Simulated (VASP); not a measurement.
```
SnS2
1.0
    1.83563    -3.17940     0.00000
    1.83563     3.17940     0.00000
    0.00000     0.00000     6.15270
Sn S
1 2
Direct
  0.00000   0.00000   0.00000
  0.33333   0.66667   0.23691
  0.66667   0.33333   0.76309
```

The numbers are results of SCAN meta-GGA, VASP's PBE PAW potentials (set 64) (plane waves; VASP), not measurements. Numerical set-up: 520 eV cut-off, 8×8×4 Γ-centred mesh, tetrahedra with Blöchl corrections, potentials Sn_d S.

The path is coarsely sampled, so an indirect gap can come out somewhat too large. Unless said otherwise, spin-orbit coupling is left out, though it shifts the bands of the heavy elements here.

What does the run give for the energy per atom (σ→0), band gap (over mesh and band path) with the smallest direct gap where there is one?

```json
{
  "band gap (over mesh and band path)": "1.87 eV",
  "smallest direct gap (over mesh and band path)": "2.20 eV",
  "energy per atom (σ→0)": "-18.812 eV/atom"
}
```

The absolute energy has meaning only against runs of the same code, potentials and settings.

The compound is SnS2 in the 1T layered structure. It was relaxed first, which changed the volume by +6 %.
